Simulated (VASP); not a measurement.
```
Ni
1.0
    0.00000     1.74144     1.71021
    1.74134     0.00000     1.71021
    1.74134     1.74144     0.00000
Ni
1
Direct
  0.00000   0.00000   0.00000
```
Starting moments (μB, in the order of the record's atoms Ni): 0.8.

The base run (VASP): PBE GGA, plane waves, VASP's PBE PAW potentials (set 64). Numerical set-up: 400 eV cut-off, 16×16×16 Γ-centred mesh, first-order Methfessel-Paxton smearing of 0.10 eV, potentials Ni.

One setting is varied; ΔE counts from the base run. The base run took about 40 core-seconds. Costs are core time on shared hosts, one run each; read them as rough ratios.

Pressures at a finite cut-off, here 400 eV, hold a Pulay part, which wasn't tested here.

| setting | cost over the base run | electronic steps | bands | ΔE (meV/atom) | pressure (GPa) |
|---|---|---|---|---|---|
| NBANDS = 6 | within a factor of 2 | 12 | 6 | 0.0 | 9.70 |
| NBANDS = 7 | within a factor of 2 | 12 | 7 | 0.0 | 9.71 |
| base run | reference | 12 | 9 | 0.0 | 9.71 |
| NBANDS = 13 | within a factor of 2 | 12 | 13 | 0.0 | 9.70 |
| NBANDS = 18 | ___ | 12 | 18 | 0.0 | 9.71 |

Problem. What belongs in the gap?

Solution. 
- NBANDS = 18, cost over the base run: about 2 times

Left out are runs that failed, have no time on record or changed the cell.

The compound is Ni in the fcc structure. The cell was not relaxed at this level, it is distorted from the ideal structure.
